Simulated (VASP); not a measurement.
# Ti13Be3 in VASP: further runs, part 2 of 2

VASP 6.6.1. Earlier steps stand in the parts before.

## 3. Single point, PBE

The input, INCAR:

```
PREC = Accurate ; ENCUT = 520
EDIFF = 1E-6 ; ISMEAR = -1
SIGMA = 0.2335 ; LREAL = Auto
LASPH = True ; NELM = 100
ALGO = Normal ; ISIF = 2
LWAVE = False ; LCHARG = False
GGA = PE ; ISYM = 0
NBANDS = 95
```

The input, KPOINTS:

```
Automatic mesh
0
Gamma
  1 1 1
  0.25 0.25 0.25
```

The input, POSCAR:

```
Ti13Be3
1.0
    6.1453290000      0.1157260000     -0.0247540000
    0.1157260000      6.2830310000     -0.1349560000
   -0.0247540000     -0.1349560000      6.3427070000
Ti Be
13 3
Direct
    0.2968411731      0.2152499109      0.1583857292
    0.5834310795      0.9654195389      0.8412003601
    0.4023853220      0.2359085429      0.6767771110
    0.6501524350      0.9780964350      0.3821524242
    0.9093847513      0.7861896303      0.1075408210
    0.2958807678      0.7961946541      0.5765567412
    0.5729418374      0.4524346073      0.4059762444
    0.8342980756      0.2251414176      0.1396491119
    0.0737782618      0.4937267331      0.3673229257
    0.6069435440      0.5433656633      0.9140864834
    0.1502396267      0.5703496959      0.8625363185
    0.8780394523      0.2768159325      0.7233622741
    0.8871206946      0.7535998248      0.5864355083
    0.3849782587      0.7905932994      0.1798601230
    0.1487672981      1.0149112357      0.8625922570
    0.0682512487      0.0533108492      0.3756495626
```

Potentials or basis: VASP PAW PBE potentials, release 64 (Ti_sv, Be).

Started as:

```
> cat potpaw_PBE.64/Ti_sv/POTCAR potpaw_PBE.64/Be/POTCAR > POTCAR
> mpirun -np 1 vasp_std > vasp.out
```

OUTCAR:

```text
PREC = Accurate
   ENCUT = 520
   EDIFF = 1E-6
   ISMEAR = -1
   LREAL = Auto
   LASPH = True
   NELM = 100
   ISIF = 2
   GGA = PE
   ISYM = 0

 ion  position               nearest neighbor table
   1  0.297  0.215  0.158-  16 2.27  15 2.41   9 2.52   7 2.74   8 2.84
   2  0.583  0.965  0.841-   3 2.28   6 2.65  10 2.71  13 2.75   5 2.84  12 2.84   8 2.92
   3  0.402  0.236  0.677-   2 2.28  15 2.47   7 2.50  10 2.74  11 2.79   4 2.84   6 2.91
   4  0.650  0.978  0.382-  14 2.38  13 2.40   8 2.53   5 2.60  16 2.63   6 2.81   3 2.84
   5  0.909  0.786  0.108-  11 2.48  16 2.55   4 2.60  15 2.65   9 2.69  10 2.70   8 2.78   2 2.84

   6  0.296  0.796  0.577-  15 2.39  16 2.48  13 2.54  11 2.54  14 2.58   2 2.65   9 2.68   4 2.81
                             7 2.88   3 2.91
   7  0.573  0.452  0.406-   3 2.50   8 2.67   1 2.74   6 2.88
   8  0.834  0.225  0.140-  16 2.34   4 2.53   9 2.65   7 2.67  12 2.69   5 2.78  10 2.83   1 2.84
                             2 2.92
   9  0.074  0.494  0.367-  13 2.37   1 2.52   8 2.65   6 2.68   5 2.69
  10  0.607  0.543  0.914-  12 2.59  14 2.60   5 2.70   2 2.71   3 2.74  11 2.82   8 2.83
  11  0.150  0.570  0.863-   5 2.48   6 2.54  13 2.65  12 2.66   3 2.79  10 2.82
  12  0.878  0.277  0.723-  15 2.48  10 2.59  11 2.66   8 2.69   2 2.84
  13  0.887  0.754  0.586-   9 2.37   4 2.40   6 2.54  16 2.64  11 2.65   2 2.75
  14  0.385  0.791  0.180-   4 2.38   6 2.58  10 2.60
  15  0.149  0.015  0.863-   6 2.39   1 2.41   3 2.47  12 2.48   5 2.65
  16  0.068  0.053  0.376-   1 2.27   8 2.34   6 2.48   5 2.55   4 2.63  13 2.64

IMPORTANT INFORMATION: All symmetrisations will be switched off!
NOSYMM: (Re-)initialisation of all symmetry stuff for point group C_1.

----------------------------------------------------------------------------------------

                                     Primitive cell

  volume of cell :     244.7002

  direct lattice vectors                    reciprocal lattice vectors
     6.145329000  0.115726000 -0.024754000     0.162783752 -0.002986003  0.000571770
     0.115726000  6.283031000 -0.134956000    -0.002986003  0.159286398  0.003377539
    -0.024754000 -0.134956000  6.342707000     0.000571770  0.003377539  0.157735486

  length of vectors
     6.146468399  6.285545655  6.344190884     0.162812140  0.159350182  0.157772679
[... 114 lines left out ...]
   LEPSILON=     F    determine dielectric tensor
   LRPA    =     F    only Hartree local field effects (RPA)
 non-spin polarized calculation
  energy-cutoff  :      520.00
  volume of cell :      244.70
 maximum number of plane-waves:      6572
 NGX is ok and might be reduce to    48
   NGX = 23   NGY = 23   NGZ = 23

 number of electron     162.0000009 magnetization

 Free energy of the ion-electron system (eV)
  ---------------------------------------------------
  ext. energy  EPLUGINS =         0.00000000
  ---------------------------------------------------
  free energy    TOTEN  =      -110.44378845 eV

  energy without entropy =     -106.91883462  energy(sigma->0) =     -108.68131153

 E-fermi :   8.0988     XC(G=0): -11.4540

 val. band max:        8.0395131253   @ k =   0.2500   0.2500   0.2500
 cond. band min:       8.1197102653   @ k =   0.2500   0.2500   0.2500
 fundamental gap:      0.0801971400
 Fermi energy:         8.0988121339

 k-point     1 :       0.2500    0.2500    0.2500
  band No.  band energies     occupation
      1     -48.4857      2.00000
      2     -48.4522      2.00000
      3     -48.3856      2.00000
      4     -48.3820      2.00000
      5     -48.3286      2.00000
      6     -48.2720      2.00000
[... 85 lines left out ...]
     92       9.0938      0.02782
     93       9.2177      0.01646
 [bands above 93 left out]

------------------------ aborting loop because EDIFF is reached ----------------------------------------

  FORCE on cell =-STRESS in cart. coord.  units (eV):
  Direction    XX          YY          ZZ          XY          YZ          ZX
  --------------------------------------------------------------------------------------
  -------------------------------------------------------------------------------------
  Total       10.2341508     11.7419292     10.2709545     -1.8682799      1.6997579     -1.2708631
  in kB       67.0082268     76.8804240     67.2491991    -12.2325851     11.1291857     -8.3209915
  external PRESSURE =      70.3792833 kB  Pullay stress =       0.0000000 kB

 VOLUME and BASIS-vectors are now :
 -----------------------------------------------------------------------------
  energy-cutoff  :      520.00
  volume of cell :      244.70
      direct lattice vectors                 reciprocal lattice vectors
     6.145329000  0.115726000 -0.024754000     0.162783752 -0.002986003  0.000571770
     0.115726000  6.283031000 -0.134956000    -0.002986003  0.159286398  0.003377539
    -0.024754000 -0.134956000  6.342707000     0.000571770  0.003377539  0.157735486

 POSITION                                       TOTAL-FORCE (eV/Angst)
 -----------------------------------------------------------------------------------
      1.84518      1.36540      0.96820         1.526104      0.208207     -1.152444
      3.67628      6.01975      5.19076         0.062430     -0.971676      1.786908
      2.48334      1.43745      4.25080        -1.588587      0.732100     -0.495373
      4.09913      6.16908      2.27579        -0.963512      0.969541     -0.019642
      5.67679      5.03038      0.55349         0.225000      1.160460      0.087526
      1.89615      4.95895      3.54216         1.548772      0.417544     -1.333634
[... 8 lines left out ...]
      0.89460     -0.00551      5.46548        -0.501395     -0.900694      0.315579
      0.41630      0.29216      2.37375        -0.092566     -0.659040      1.363326
 -----------------------------------------------------------------------------------
    total drift:                                0.011162     -0.016715      0.019746

  FREE ENERGIE OF THE ION-ELECTRON SYSTEM (eV)
  ---------------------------------------------------
  free  energy   TOTEN  =      -110.4437884498 eV

  energy  without entropy=     -106.9188346195  energy(sigma->0) =     -108.68131153
```

OSZICAR:

```text
N       E                     dE             d eps       ncg     rms          rms(c)
DAV:   1     0.245029650223E+04    0.24503E+04   -0.79935E+04   190   0.212E+03
DAV:   2     0.242264521646E+03   -0.22080E+04   -0.21726E+04   190   0.677E+02
DAV:   3    -0.641308081153E+02   -0.30640E+03   -0.29337E+03   286   0.218E+02
[... 15 lines left out ...]
DAV:  19    -0.110443781588E+03    0.25659E-04   -0.34566E-04   268   0.143E-01    0.195E-02
DAV:  20    -0.110443788040E+03   -0.64522E-05   -0.73956E-05   300   0.588E-02    0.165E-02
DAV:  21    -0.110443786471E+03    0.15696E-05   -0.23781E-05   244   0.394E-02    0.905E-03
DAV:  22    -0.110443788388E+03   -0.19173E-05   -0.76972E-06   196   0.196E-02    0.570E-03
DAV:  23    -0.110443788450E+03   -0.61882E-07   -0.52965E-06   180   0.174E-02
   1 F= -.11044379E+03 E0= -.10868131E+03  d E =-.352495E+01
```

Wall time 83 s (1 thread of Intel Xeon Platinum 8259CL at 2.50GHz (Skylake/Cascade Lake), shared host); peak memory 0.32 GiB.

Results:

* Free energy: -110.4438 eV
* Pressure: 7.0 GPa
* Largest force: 2.185 eV/Å

Forces on the atoms (eV/Å):
```
Ti   1.526  0.208 -1.152
Ti   0.062 -0.972  1.787
Ti  -1.589  0.732 -0.495
Ti  -0.964  0.970 -0.020
Ti   0.225  1.160  0.088
Ti   1.549  0.418 -1.334
Ti   0.661  1.741 -0.357
Ti  -0.068  0.578 -1.007
Ti   0.608 -0.887  0.164
Ti  -0.630 -0.176  0.302
Ti   0.721 -0.850  1.261
Ti   0.667 -1.028 -1.809
Ti  -0.897  0.334  1.556
Be  -1.277 -0.669 -0.663
Be  -0.501 -0.901  0.316
Be  -0.093 -0.659  1.363
```

Stress tensor (GPa, compression positive):
```
 6.70 -1.22 -0.83
-1.22  7.69  1.11
-0.83  1.11  6.72
```

Caveat: the k points lie up to 1.02 Å⁻¹ apart; the atoms stand as in a frame of molecular dynamics.

## 4. Single point, PBE

The input, INCAR:

```
  ALGO = Normal
  EDIFF = 1E-7
  ENCUT = 520
  GGA = PE
  ISIF = 2
  ISMEAR = -1
  ISYM = 0
  LASPH = True
  LCHARG = True
  LELF = True
  LREAL = Auto
  LVHAR = True
  LWAVE = False
  NBANDS = 95
  NELM = 60
  PREC = Accurate
  SIGMA = 0.2335
```

KPOINTS is that of step 3.

The input, POSCAR:

```
Ti13Be3
1.0
    6.1453290000      0.1157260000     -0.0247540000
    0.1157260000      6.2830310000     -0.1349560000
   -0.0247540000     -0.1349560000      6.3427070000
Ti Be
13 3
Direct
    0.3919388751      0.2252507639      0.1350369798
    0.5453196162      0.9816463173      0.8774926703
    0.3961261258      0.2351224289      0.6328329353
    0.6155773503      0.9759446905      0.3142731634
    0.9678940238      0.7982810008      0.1357388981
    0.2009878132      0.8193302893      0.4888120783
    0.6746314410      0.5296696359      0.3851784297
    0.9684037078      0.2709739755      0.0321614146
    0.1337474003      0.5129183056      0.3472069869
    0.6151037830      0.5336800970      0.9636332894
    0.2453864564      0.5357763081      0.8068092257
    0.8682293235      0.2387970402      0.6518488466
    0.8071965447      0.7976801030      0.6655757643
    0.3922771506      0.7365447741      0.1386252849
    0.1612560142      0.9362197517      0.8039600764
    0.0148223746      0.0874107207      0.3012063326
```

Potentials or basis: VASP PAW PBE potentials, release 64 (Ti_sv, Be).

Started as:

```
> cat potpaw_PBE.64/Ti_sv/POTCAR potpaw_PBE.64/Be/POTCAR > POTCAR
> mpirun -np 1 vasp_std > vasp.out
```

OUTCAR:

```text
EDIFF = 1E-7
   ENCUT = 520
   GGA = PE
   ISIF = 2
   ISMEAR = -1
   ISYM = 0
   LASPH = True
   LREAL = Auto
   NELM = 60
   PREC = Accurate

 ion  position               nearest neighbor table
   1  0.392  0.225  0.135-   4 2.37   2 2.37   9 2.69   8 2.69  10 2.69
   2  0.545  0.982  0.877-  13 2.35   1 2.37   3 2.42  15 2.43  14 2.52   4 2.80  10 2.91
   3  0.396  0.235  0.633-  11 2.31   2 2.42   4 2.86  12 2.90
   4  0.616  0.976  0.314-  14 2.32   1 2.37  16 2.58   5 2.64  13 2.77   2 2.80   3 2.86   7 2.87

   5  0.968  0.798  0.136-  16 2.09   9 2.47  15 2.62  14 2.62   4 2.64   6 2.65
[... 271 lines left out ...]
  Total        6.7595977     15.6033302     19.4758835     -9.1505434      4.7634818      2.4410377
  in kB       44.2585480    102.1629942    127.5185839    -59.9132943     31.1889551     15.9827237
  external PRESSURE =      91.3133754 kB  Pullay stress =       0.0000000 kB

 VOLUME and BASIS-vectors are now :
 -----------------------------------------------------------------------------
  energy-cutoff  :      520.00
  volume of cell :      244.70
      direct lattice vectors                 reciprocal lattice vectors
     6.145329000  0.115726000 -0.024754000     0.162783752 -0.002986003  0.000571770
     0.115726000  6.283031000 -0.134956000    -0.002986003  0.159286398  0.003377539
    -0.024754000 -0.134956000  6.342707000     0.000571770  0.003377539  0.157735486

 POSITION                                       TOTAL-FORCE (eV/Angst)
 -----------------------------------------------------------------------------------
      2.43132      1.44239      0.81640        -1.748917      0.147260      0.566728
      3.44305      6.11240      5.41970         0.823954     -1.183273      0.332254
      2.44587      1.43772      3.97234        -0.775953     -0.671146     -1.417342
      3.88809      6.16072      1.84640         1.816648      0.387412      1.362306
      6.03705      5.10932      0.72926        -0.827326     -1.304605     -2.861595
      1.31785      5.10517      2.98484         1.716547      1.410998     -0.438900
[... 8 lines left out ...]
      1.07941      5.79246      4.96894        -0.545235      1.581171      2.181027
      0.09375      0.51027      1.89830         0.765690      2.156071      2.784001
 -----------------------------------------------------------------------------------
    total drift:                                0.033922     -0.003818     -0.021447

  FREE ENERGIE OF THE ION-ELECTRON SYSTEM (eV)
  ---------------------------------------------------
  free  energy   TOTEN  =      -107.3797341292 eV

  energy  without entropy=     -103.8772747680  energy(sigma->0) =     -105.62850445
```

stdout:

```text
POSCAR found type information on POSCAR TiBe
 POSCAR found :  2 types and      16 ions
 scaLAPACK will be used
 LDA part: xc-table for (Slater+PW92), standard interpolation
 POSCAR, INCAR and KPOINTS ok, starting setup
 FFT: planning ... GRIDC
 FFT: planning ... GRID_SOFT
 FFT: planning ... GRID
 WAVECAR not read
 entering main loop
```

It took 2.2 min on 1 thread of Intel Xeon Platinum 8259CL at 2.50GHz (Skylake/Cascade Lake), shared host; peak memory 0.32 GiB.

Results:

```yaml
Free_energy: -107.3797 eV
Pressure: 9.1 GPa
Largest_force: 3.604 eV/Å
```

Forces in eV/Å, atoms in the order of the input:
```
Ti  -1.749  0.147  0.567
Ti   0.824 -1.183  0.332
Ti  -0.776 -0.671 -1.417
Ti   1.817  0.387  1.362
Ti  -0.827 -1.305 -2.862
Ti   1.717  1.411 -0.439
Ti  -1.184 -0.719 -0.212
Ti  -1.148  0.211 -1.009
Ti   0.926 -2.896 -0.233
Ti   2.878 -0.918 -1.349
Ti  -1.745  1.547  0.736
Ti   0.551  0.523 -0.859
Ti   0.803 -0.772 -0.162
Be  -2.307  0.500  0.579
Be  -0.545  1.581  2.181
Be   0.766  2.156  2.784
```

Stress tensor (GPa, compression positive):
```
 4.43 -5.99  1.60
-5.99 10.22  3.12
 1.60  3.12 12.75
```

Levels at points of the mesh, in eV from the Fermi level:
| k point | band 78 | band 79 | band 80 | band 81 | band 82 | band 83 | band 84 | band 85 |
| --- | --- | --- | --- | --- | --- | --- | --- | --- |
| (0.25, 0.25, 0.25) | -0.40 | -0.32 | -0.11 | -0.01 | 0.10 | 0.17 | 0.22 | 0.31 |

Caveat: the k points lie up to 1.02 Å⁻¹ apart; the atoms stand as in a frame of molecular dynamics.

## 5. Single point, PBE

The input, INCAR:

```
SYSTEM = Ti13Be3
ALGO = Normal
EDIFF = 1E-6
ENCUT = 520
GGA = PE
ISIF = 2
ISMEAR = -1
ISYM = 0
LASPH = .TRUE.
LCHARG = .TRUE.
LELF = .TRUE.
LREAL = Auto
LVHAR = .TRUE.
LWAVE = .FALSE.
NBANDS = 95
NELM = 60
PREC = Accurate
SIGMA = 0.2335
```

KPOINTS is that of step 4.

The input, POSCAR:

```
Ti13Be3
1.0
    6.1453290000      0.1157260000     -0.0247540000
    0.1157260000      6.2830310000     -0.1349560000
   -0.0247540000     -0.1349560000      6.3427070000
Ti Be
13 3
Direct
    0.3319363582      0.1961109438      0.1546119190
    0.5105550525      0.9445765639      0.8835274205
    0.3475095200      0.1860687737      0.5928062495
    0.6644083910      0.9538993630      0.2653353226
    1.0072772878      0.7888945479      0.1029303726
    0.3499363724      0.8224839204      0.5275475384
    0.6183516883      0.5210874488      0.4518432832
    0.8806818977      0.2590980242      0.1342564354
    0.0768309455      0.4684161426      0.3833062827
    0.6565493171      0.4642444860      0.8195732202
    0.2071557873      0.5318073407      0.7841320001
    0.8825484068      0.2715690540      0.6750391397
    0.9036967842      0.8548552241      0.6407057668
    0.3904563283      0.6709824923      0.1143539295
    0.1375565435      1.0270584279      0.8768918022
    0.0547360128      0.0660670071      0.3658187386
```

Started as:

```
> cat potpaw_PBE.64/Ti_sv/POTCAR potpaw_PBE.64/Be/POTCAR > POTCAR
> mpirun -np 1 vasp_std > vasp.out
```

Run time: 95 s. Hardware: 1 thread of Intel Xeon Platinum 8259CL at 2.50GHz (Skylake/Cascade Lake), shared host; peak memory 0.32 GiB.

The run converged. Its results:

```yaml
Free_energy: -108.2761 eV
Pressure: 10.0 GPa
Largest_force: 4.910 eV/Å
```

Forces in eV/Å, atoms in the order of the input:
```
Ti   0.928  1.175 -0.900
Ti   1.740 -0.356  0.036
Ti   0.781  1.124 -0.274
Ti  -0.343 -0.785  2.131
Ti  -0.260 -0.754 -0.274
Ti  -0.779 -0.776 -1.228
Ti  -0.322 -0.113 -2.867
Ti  -1.230 -0.047 -2.127
Ti   1.236  2.032  0.326
Ti  -1.887  2.683  3.653
Ti  -0.269  0.436  1.999
Ti   0.373 -2.223 -1.046
Ti  -0.643 -1.725 -0.657
Be   0.428 -0.442  0.721
Be   0.080  0.418 -0.634
Be   0.167 -0.648  1.141
```

Stress tensor (GPa, compression positive):
```
 9.14 -3.30  1.46
-3.30  8.40  0.27
 1.46  0.27 12.48
```

Levels at points of the mesh, in eV from the Fermi level:
```tsv
k point	band 79	band 80	band 81	band 82	band 83	band 84
(0.25, 0.25, 0.25)	-0.18	-0.14	-0.06	0.04	0.07	0.24
```

Caveat: the k points lie up to 1.02 Å⁻¹ apart; atoms lie so close that the PAW spheres overlap strongly, which falsifies energies and pressures; the atoms stand as in a frame of molecular dynamics.

## 6. Single point, PBE

The input, INCAR:

```
SYSTEM = Ti13Be3
ALGO = Normal ; EDIFF = 1E-6
ENCUT = 520 ; GGA = PE
ISIF = 2 ; ISMEAR = -1
ISYM = 0 ; LASPH = .TRUE.
LCHARG = .FALSE. ; LREAL = Auto
LWAVE = .FALSE. ; NBANDS = 95
NELM = 60 ; PREC = Accurate
SIGMA = 0.168
```

KPOINTS is that of step 5.

The input, POSCAR:

```
Ti13Be3
1.0
    6.1453290000      0.1157260000     -0.0247540000
    0.1157260000      6.2830310000     -0.1349560000
   -0.0247540000     -0.1349560000      6.3427070000
Ti Be
13 3
Direct
    0.3402144998      0.2615873087      0.1186670686
    0.5524255985      0.9697589177      0.9191391827
    0.3905796914      0.2331629640      0.5626452792
    0.6598927761      0.9376393679      0.2905981696
   -0.0182144365      0.8065864821      0.0959571056
    0.3340839710      0.7898479365      0.5117095323
    0.6182473636      0.5367591586      0.3032820157
    0.8354405288      0.2196548331      0.0339615613
    0.0803600464      0.4970574065      0.4062126962
    0.5939750875      0.5585353438      0.8727232639
    0.1606189943      0.5209137041      0.8428061382
    0.8529950670      0.2604453198      0.6105525131
    0.8148139733      0.7629984117      0.6318047040
    0.3158090799      0.7483241903      0.1633377322
    0.1519937862      0.0744079899      0.8520950532
    0.0930976622      0.0967490819      0.2922011704
```

Potentials or basis: VASP PAW PBE potentials, release 64 (Ti_sv, Be).

Started as:

```
> cat potpaw_PBE.64/Ti_sv/POTCAR potpaw_PBE.64/Be/POTCAR > POTCAR
> mpirun -np 1 vasp_std > vasp.out
```

Wall time 84 s (1 thread of Intel Xeon Platinum 8259CL at 2.50GHz (Skylake/Cascade Lake), shared host); peak memory 0.31 GiB.

Results (log left out):

| Item | Value |
| --- | --- |
| Free energy | -109.6202 eV |
| Pressure | 7.4 GPa |
| Largest force | 2.856 eV/Å |

Forces on the atoms (eV/Å):
```
Ti   1.221  0.528  0.105
Ti  -1.282 -0.868 -2.017
Ti   0.210  0.518  1.126
Ti  -0.581  1.972  1.110
Ti  -2.207 -1.210 -1.349
Ti  -0.462  0.967  2.529
Ti   0.282 -1.218  0.537
Ti   0.688  1.697  0.780
Ti   0.104  0.389 -1.791
Ti   0.180 -0.968 -0.130
Ti  -0.864 -0.015 -0.692
Ti   0.198 -0.709 -0.184
Ti   1.313  0.924  0.141
Be   2.033 -0.536 -1.088
Be  -0.337 -0.685 -0.978
Be  -0.496 -0.784  1.902
```

Stress tensor (GPa, compression positive):
```
 9.79  0.27 -2.77
 0.27  4.03  1.89
-2.77  1.89  8.44
```

Levels at points of the mesh, in eV from the Fermi level:
```csv
k point,band 77,band 78,band 79,band 80,band 81,band 82,band 83,band 84,band 85,band 86
"(0.25, 0.25, 0.25)",-0.47,-0.45,-0.36,-0.22,-0.03,0.10,0.13,0.34,0.43,0.49
```

Caveat: the k points lie up to 1.02 Å⁻¹ apart; the atoms stand as in a frame of molecular dynamics.

## 7. Overview

```tsv
task	cell	smearing	pressure (GPa)	largest force (eV/Å)
molecular dynamics	as given, atomic positions A	fermi-dirac 0.05 eV	-	-
single point	as given, atomic positions B	fermi-dirac 0.2335 eV	7.0	2.18
single point	as given, atomic positions C	fermi-dirac 0.2335 eV	9.1	3.60
single point	as given, atomic positions D	fermi-dirac 0.2335 eV	10.0	4.91
single point	as given, atomic positions E	fermi-dirac 0.168 eV	7.4	2.86
```

Alike in all rows: level PBE; potentials or basis VASP PAW PBE potentials, release 64 (Ti_sv, Be); no spin polarisation; k mesh 1 × 1 × 1, shifted; cutoff (eV) 520.

Caveats: all runs use coarse meshes; the atoms stand as in a frame of molecular dynamics (at least some runs); atoms lie so close that the PAW spheres overlap strongly, which falsifies energies and pressures (at least some runs).

Absolute energies hang on the potentials; compare differences alone.
